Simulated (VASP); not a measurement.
These are PBE GGA, VASP's PBE PAW potentials (set 64) (plane waves; VASP) values and carry that method's errors.

The input files of a VASP run:

**KPOINTS**
```
Automatic mesh
0
Gamma
5 5 4
0 0 0
```

POSCAR:
```
Na2PdC2
5.2673070
  0.8567878498   0.0000000000   0.0000000000
 -0.4283939249   0.7420000010   0.0000000000
  0.0000000000   0.0000000000   0.9999999697
Na Pd C
2 1 2
Cartesian
 -0.0000004284   0.4946669146   0.7201272484
  0.4283943533   0.2473330863   0.2798727213
  0.0000000000   0.0000000000   0.0000000000
  0.0000000000   0.0000000000   0.6203973598
  0.0000000000   0.0000000000   0.3796026099
```

INCAR:
```
ALGO = Normal
EDIFF = 1E-6
ENCUT = 500
GGA = PE
ISMEAR = 0
LASPH = T
LCHARG = T
LMAXMIX = 4
LREAL = F
LWAVE = F
NELM = 100
PREC = Accurate
SIGMA = 0.05
SYSTEM = Na2PdC2
```

POTCAR, in this order: Na_pv Pd C (PBE.64 set). Program: vasp_std.

The resulting files:

File OSZICAR:
```
       N       E                     dE             d eps       ncg     rms          rms(c)
DAV:   1     0.265730733411E+03    0.26573E+03   -0.15734E+04   680   0.162E+03
DAV:   2    -0.237133163598E+01   -0.26810E+03   -0.25668E+03   732   0.408E+02
DAV:   3    -0.288267650001E+02   -0.26455E+02   -0.25701E+02   860   0.130E+02
DAV:   4    -0.298153822978E+02   -0.98862E+00   -0.97666E+00   820   0.246E+01
DAV:   5    -0.298492934196E+02   -0.33911E-01   -0.33857E-01   820   0.459E+00    0.133E+01
DAV:   6    -0.265138163579E+02    0.33355E+01   -0.96831E+00   768   0.212E+01    0.544E+00
DAV:   7    -0.262202461594E+02    0.29357E+00   -0.32104E+00   756   0.130E+01    0.366E+00
DAV:   8    -0.261720722456E+02    0.48174E-01   -0.22263E-01   776   0.407E+00    0.161E+00
DAV:   9    -0.261667606819E+02    0.53116E-02   -0.48163E-02   720   0.167E+00    0.246E-01
DAV:  10    -0.261679586610E+02   -0.11980E-02   -0.29561E-03   808   0.481E-01    0.142E-01
DAV:  11    -0.261685735865E+02   -0.61493E-03   -0.96362E-04   720   0.236E-01    0.349E-02
DAV:  12    -0.261686131165E+02   -0.39530E-04   -0.56207E-05   820   0.509E-02    0.145E-02
DAV:  13    -0.261686232238E+02   -0.10107E-04   -0.14930E-05   740   0.293E-02    0.384E-03
DAV:  14    -0.261686237004E+02   -0.47651E-06   -0.16979E-06   636   0.113E-02
   1 F= -.26168624E+02 E0= -.26168624E+02  d E =-.262307E-15
```

File OUTCAR:
```
------------------------ aborting loop because EDIFF is reached ----------------------------------------
  FORCE on cell =-STRESS in cart. coord.  units (eV):
  Direction    XX          YY          ZZ          XY          YZ          ZX
  --------------------------------------------------------------------------------------
  Total       -0.0229366     -0.0229366      0.0075518      0.0000000      0.0000000      0.0000000
  in kB       -0.3955460     -0.3955459      0.1302329      0.0000000      0.0000000      0.0000000
  external PRESSURE =      -0.2202863 kB  Pullay stress =       0.0000000 kB
  volume of cell :       92.91
      direct lattice vectors                 reciprocal lattice vectors
     4.512964639  0.000000000  0.000000000     0.221583832  0.127931493  0.000000000
    -2.256482319  3.908341799  0.000000000     0.000000000  0.255862985  0.000000000
     0.000000000  0.000000000  5.267306840     0.000000000  0.000000000  0.189850341
  FREE ENERGIE OF THE ION-ELECTRON SYSTEM (eV)
  ---------------------------------------------------
  free  energy   TOTEN  =       -26.1686237004 eV

  energy  without entropy=      -26.1686237004  energy(sigma->0) =      -26.16862370
```
(Selected blocks of OUTCAR.)

The structure comes from a computed database's Na2PdC2 entry (P-3m1); how it stands against other phases isn't given here. It was relaxed first.
